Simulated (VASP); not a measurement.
These are modified Becke-Johnson potential (mBJ), VASP's LDA PAW potentials (set 64) (plane waves; VASP 6.6.1) values and carry that method's errors.

Input for VASP

### INCAR
```
SYSTEM = ZnSe
PREC = Accurate
ENCUT = 400
EDIFF = 1E-6
NELM = 200
ALGO = Normal
LREAL = .FALSE.
LASPH = .TRUE.
ISMEAR = 0
SIGMA = 0.05
METAGGA = MBJ
LMIXTAU = .TRUE.
LMAXMIX = 4
LWAVE = .FALSE.
LCHARG = .FALSE.
LORBIT = 11
ISIF = 0
```

### POSCAR
```
ZnSe
4.0613910
  0.9999999741   0.0000000000   0.0000000000
  0.0000000000   0.9999999741   0.0000000000
  0.0000000000   0.0000000000   1.3225650395
Zn Se
2 2
Direct
  0.0000000000   0.0000000000   0.0000000000
  0.5000000000   0.5000000000   0.5000000000
  0.5000000000   0.0000000000   0.2500000000
  0.0000000000   0.5000000000   0.7500000000
```

File KPOINTS_OPT:
```
k-points along high-symmetry lines
15
Line-mode
Reciprocal
  0.000000   0.000000   0.000000 ! GAMMA
  0.500000   0.500000   0.000000 ! S

  0.000000   0.000000   0.000000 ! GAMMA
  0.000000   0.000000   0.500000 ! Z

  0.000000   0.000000   0.000000 ! GAMMA
  0.500000   0.000000   0.000000 ! X

  0.000000   0.000000   0.000000 ! GAMMA
  0.000000   0.500000   0.000000 ! Y

  0.000000   0.000000   0.000000 ! GAMMA
  0.500000   0.000000   0.500000 ! U

  0.000000   0.000000   0.000000 ! GAMMA
  0.000000   0.500000   0.500000 ! T

  0.500000   0.500000   0.000000 ! S
  0.500000   0.500000   0.500000 ! R

  0.000000   0.000000   0.500000 ! Z
  0.500000   0.500000   0.500000 ! R
```

KPOINTS:
```
kpoints
0
gamma
6 6 4
```

POTCAR, in this order: Zn Se (LDA.64 set). Program: vasp_std. Read from the step before: WAVECAR.

The run wrote:

OSZICAR:
```
       N       E                     dE             d eps       ncg     rms          rms(c)
DAV:   1    -0.910348035500E+02   -0.91035E+02   -0.57867E+00  1540   0.374E+01    0.544E+00
DAV:   2    -0.911312767055E+02   -0.96473E-01   -0.35898E+00  1320   0.190E+01    0.104E+01
DAV:   3    -0.912645587198E+02   -0.13328E+00   -0.20651E-01  1488   0.422E+00    0.111E+01
DAV:   4    -0.911767767565E+02    0.87782E-01   -0.57348E-01  1320   0.572E+00    0.909E+00
DAV:   5    -0.895651808214E+02    0.16116E+01   -0.48887E-01  1320   0.592E+00    0.417E+00
DAV:   6    -0.894997545989E+02    0.65426E-01   -0.39112E-01  1320   0.488E+00    0.405E+00
DAV:   7    -0.890831408330E+02    0.41661E+00   -0.99596E-02  1320   0.243E+00    0.295E+00
DAV:   8    -0.886464677932E+02    0.43667E+00   -0.33868E-02  1320   0.111E+00    0.169E+00
DAV:   9    -0.885023722996E+02    0.14410E+00   -0.36026E-02  1338   0.194E+00    0.752E-01
DAV:  10    -0.885243520282E+02   -0.21980E-01   -0.19626E-02  1320   0.148E+00    0.112E+00
DAV:  11    -0.884578305723E+02    0.66521E-01   -0.11789E-03  1482   0.305E-01    0.807E-01
DAV:  12    -0.884076656236E+02    0.50165E-01   -0.51965E-04  1320   0.240E-01    0.604E-01
DAV:  13    -0.882935745163E+02    0.11409E+00   -0.10361E-03  1398   0.215E-01    0.256E-01
DAV:  14    -0.882809052880E+02    0.12669E-01   -0.48387E-04  1320   0.190E-01    0.276E-01
DAV:  15    -0.882357511978E+02    0.45154E-01   -0.87389E-05  1458   0.849E-02    0.947E-02
DAV:  16    -0.882267346451E+02    0.90166E-02   -0.64014E-05  1356   0.836E-02    0.938E-02
DAV:  17    -0.882227063567E+02    0.40283E-02   -0.38499E-06  1476   0.238E-02    0.838E-02
DAV:  18    -0.882087969002E+02    0.13909E-01   -0.68790E-06  1338   0.379E-02    0.807E-03
DAV:  19    -0.882080794889E+02    0.71741E-03   -0.54230E-06  1292   0.185E-02    0.868E-03
DAV:  20    -0.882074663203E+02    0.61317E-03   -0.74227E-07   720   0.803E-03    0.698E-03
DAV:  21    -0.882052263719E+02    0.22399E-02   -0.27000E-07   678   0.427E-03    0.398E-03
DAV:  22    -0.882051806475E+02    0.45724E-04   -0.19256E-07   666   0.561E-03    0.150E-03
DAV:  23    -0.882049159237E+02    0.26472E-03   -0.59586E-08   678   0.283E-03    0.579E-04
DAV:  24    -0.882047675354E+02    0.14839E-03   -0.20020E-08   666   0.176E-03    0.658E-04
DAV:  25    -0.882046380481E+02    0.12949E-03   -0.80710E-09   660   0.120E-03    0.408E-04
DAV:  26    -0.882045507795E+02    0.87269E-04   -0.35452E-09   660   0.599E-04    0.262E-04
DAV:  27    -0.882045355051E+02    0.15274E-04   -0.87473E-10   660   0.362E-04    0.209E-04
DAV:  28    -0.882045219350E+02    0.13570E-04   -0.15380E-10   660   0.111E-04    0.192E-04
DAV:  29    -0.882045426023E+02   -0.20667E-04   -0.18738E-10   660   0.117E-04    0.129E-04
DAV:  30    -0.882045654585E+02   -0.22856E-04   -0.87561E-11   660   0.773E-05    0.757E-05
DAV:  31    -0.882045702109E+02   -0.47524E-05   -0.19676E-11   660   0.509E-05    0.567E-05
DAV:  32    -0.882045773252E+02   -0.71143E-05   -0.75218E-12   660   0.318E-05    0.269E-05
DAV:  33    -0.882045828856E+02   -0.55604E-05   -0.60894E-12   660   0.191E-05    0.911E-06
DAV:  34    -0.882045828326E+02    0.52981E-07    0.10794E-12   660   0.146E-05
   1 F= -.88204583E+02 E0= -.88204583E+02  d E =-.658682E-11
       N       E                     dE             ncg
       N       E                     dE             ncg
       N       E                     dE             ncg
       N       E                     dE             ncg
```

**OUTCAR**
```
------------------------ aborting loop because EDIFF is reached ----------------------------------------
  volume of cell :       88.60
      direct lattice vectors                 reciprocal lattice vectors
     4.061390895  0.000000000  0.000000000     0.246221067  0.000000000  0.000000000
     0.000000000  4.061390895  0.000000000     0.000000000  0.246221067  0.000000000
     0.000000000  0.000000000  5.371453748     0.000000000  0.000000000  0.186169340
  FREE ENERGIE OF THE ION-ELECTRON SYSTEM (eV)
  ---------------------------------------------------
  free  energy   TOTEN  =       -88.2045828326 eV

  energy  without entropy=      -88.2045828326  energy(sigma->0) =      -88.20458283

     CMBJ =    1.0000

     CMBJA=   -0.0120

     CMBJB=    1.0230

     CMBJE=    0.5000

    CMBJ =    1.2799

 total charge

# of ion       s       p       d       tot
------------------------------------------
    1        0.433   0.406   9.802  10.640
    2        0.433   0.406   9.802  10.640
    3        1.551   2.711   0.031   4.293
    4        1.551   2.711   0.031   4.293
--------------------------------------------------
tot          3.967   6.233  19.666  29.866
```
(Selected blocks of OUTCAR.)

### OUTCAR
```
 val. band max:        2.4115200818   @ k =   0.0000   0.0000   0.0000

 cond. band min:       5.1401673240   @ k =   0.0000   0.0000   0.0000


 Fermi energy:         2.6189329547

 k-point     1 :       0.0000    0.0000    0.0000
  band No.  band energies     occupation
      1     -10.8717      2.00000
      2      -9.7815      2.00000
      3      -4.0350      2.00000
      4      -4.0350      2.00000
      5      -4.0141      2.00000
      6      -3.9201      2.00000
      7      -3.7717      2.00000
      8      -3.7717      2.00000
      9      -3.5708      2.00000
     10      -3.5595      2.00000
     11      -3.5072      2.00000
     12      -3.3592      2.00000
     13      -1.7922      2.00000
     14      -0.0119      2.00000
     15      -0.0119      2.00000
     16       2.2040      2.00000
     17       2.2040      2.00000
     18       2.4115      2.00000
     19       5.1402      0.00000
     20       5.9849      0.00000
     21       6.3157      0.00000
     22       8.9593      0.00000

 k-point     2 :       0.1667    0.0000    0.0000
  band No.  band energies     occupation
      1     -10.7592      2.00000
      2      -9.7981      2.00000
      3      -4.0215      2.00000
      4      -4.0190      2.00000
      5      -3.9853      2.00000
      6      -3.8974      2.00000
      7      -3.7934      2.00000
      8      -3.7419      2.00000
      9      -3.5752      2.00000
     10      -3.5599      2.00000
     11      -3.5225      2.00000
     12      -3.3213      2.00000
     13      -1.8101      2.00000
     14      -0.4128      2.00000
     15       0.1653      2.00000
     16       1.1832      2.00000
     17       2.0321      2.00000
     18       2.1034      2.00000
     19       6.0420      0.00000
     20       6.2993      0.00000
     21       7.3200      0.00000
     22       8.8489      0.00000

 k-point     3 :       0.3333    0.0000    0.0000
  band No.  band energies     occupation
      1     -10.4697      2.00000
...
```

mBJ is a potential without an energy functional, so only the levels count.

The compound is ZnSe in the zinc blende structure. This bulk cell, without vacuum, stands for a film held at an in-plane strain of +3 % and +3 % relative to the LDA lattice constant, not the measured one.
